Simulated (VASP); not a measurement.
Given:

```
CELL_PARAMETERS angstrom
      0.00000     2.70147     2.70147
      2.70147     0.00000     2.70147
      2.70147     2.70147     0.00000
ATOMIC_POSITIONS crystal
  Si 0.00000 0.00000 0.00000
  Si 0.25000 0.25000 0.25000
```

Calculation: LDA (Ceperley-Alder, Perdew-Zunger), VASP's LDA PAW potentials (set 64) (plane waves; VASP). Settings: 480 eV cut-off, 10×10×10 Γ-centred mesh, Gaussian smearing of 0.050 eV, potentials Si.

Each row applies one change to this cell, which was relaxed at other settings and keeps the small stress of the first row; at a fixed cut-off the stress holds a Pulay part, so it need not integrate to ΔE exactly. Stress is in GPa, positive when the cell is compressed; gaps are those on the k-mesh, and 0.00 means metallic.

```json
[
 {"change": "none", "ΔE (meV/atom)": "0.0", "σxx": "-0.01", "σyy": "-0.01", "σzz": "-0.01", "largest shear component, with its sign (GPa)": "0.00", "largest force (eV/Å)": "0.000", "gap (eV)": "0.45"},
 {"change": "shear strain γ_xy = +0.5 % with the ions relaxed", "ΔE (meV/atom)": "0.1", "σxx": "-0.01", "σyy": "-0.01", "σzz": "-0.01", "largest shear component, with its sign (GPa)": "-0.38", "largest force (eV/Å)": "0.000", "gap (eV)": "0.43"},
 {"change": "shear strain γ_xy = -0.5 % with the ions relaxed", "ΔE (meV/atom)": "0.1", "σxx": "-0.01", "σyy": "-0.01", "σzz": "-0.01", "largest shear component, with its sign (GPa)": "0.38", "largest force (eV/Å)": "0.000", "gap (eV)": "0.43"},
 {"change": "shear strain γ_xy = +1.0 % with the ions relaxed", "ΔE (meV/atom)": "0.5", "σxx": "0.00", "σyy": "0.00", "σzz": "-0.01", "largest shear component, with its sign (GPa)": "-0.76", "largest force (eV/Å)": "0.000", "gap (eV)": "0.40"},
 {"change": "shear strain γ_xy = -1.0 % with the ions relaxed", "ΔE (meV/atom)": "0.5", "σxx": "0.00", "σyy": "0.00", "σzz": "-0.01", "largest shear component, with its sign (GPa)": "0.76", "largest force (eV/Å)": "0.000", "gap (eV)": "0.40"},
 {"change": "shear strain γ_xy = +1.5 % with the ions relaxed", "ΔE (meV/atom)": "1.1", "σxx": "0.00", "σyy": "0.00", "σzz": "-0.01", "largest shear component, with its sign (GPa)": "-1.14", "largest force (eV/Å)": "0.000", "gap (eV)": "0.37"},
 {"change": "shear strain γ_xy = -1.5 % with the ions relaxed", "ΔE (meV/atom)": "1.1", "σxx": "0.00", "σyy": "0.00", "σzz": "-0.01", "largest shear component, with its sign (GPa)": "1.14", "largest force (eV/Å)": "0.000", "gap (eV)": "0.37"},
 {"change": "shear strain γ_xy = +2.0 % with the ions relaxed", "ΔE (meV/atom)": "1.9", "σxx": "0.01", "σyy": "0.01", "σzz": "-0.02", "largest shear component, with its sign (GPa)": "-1.52", "largest force (eV/Å)": "0.000", "gap (eV)": "0.33"},
 {"change": "shear strain γ_xy = -2.0 % with the ions relaxed", "ΔE (meV/atom)": "1.9", "σxx": "0.01", "σyy": "0.01", "σzz": "-0.02", "largest shear component, with its sign (GPa)": "1.52", "largest force (eV/Å)": "0.000", "gap (eV)": "0.33"},
 {"change": "shear strain γ_xy = +2.5 % with the ions relaxed", "ΔE (meV/atom)": "2.9", "σxx": "0.02", "σyy": "0.02", "σzz": "-0.03", "largest shear component, with its sign (GPa)": "-1.90", "largest force (eV/Å)": "0.000", "gap (eV)": "0.26"},
 {"change": "shear strain γ_xy = -2.5 % with the ions relaxed", "ΔE (meV/atom)": "2.9", "σxx": "0.02", "σyy": "0.02", "σzz": "-0.03", "largest shear component, with its sign (GPa)": "1.90", "largest force (eV/Å)": "0.000", "gap (eV)": "0.26"},
 {"change": "shear strain γ_xy = +3.0 % with the ions relaxed", "ΔE (meV/atom)": "4.2", "σxx": "0.03", "σyy": "0.03", "σzz": "-0.04", "largest shear component, with its sign (GPa)": "-2.28", "largest force (eV/Å)": "0.000", "gap (eV)": "0.20"},
 {"change": "shear strain γ_xy = -3.0 % with the ions relaxed", "ΔE (meV/atom)": "4.2", "σxx": "0.03", "σyy": "0.03", "σzz": "-0.04", "largest shear component, with its sign (GPa)": "2.28", "largest force (eV/Å)": "0.000", "gap (eV)": "0.20"}
]
```

Failed runs are left out, and for metals the shear rows, which the mesh's noise covers.

The compound is Si in the diamond structure.
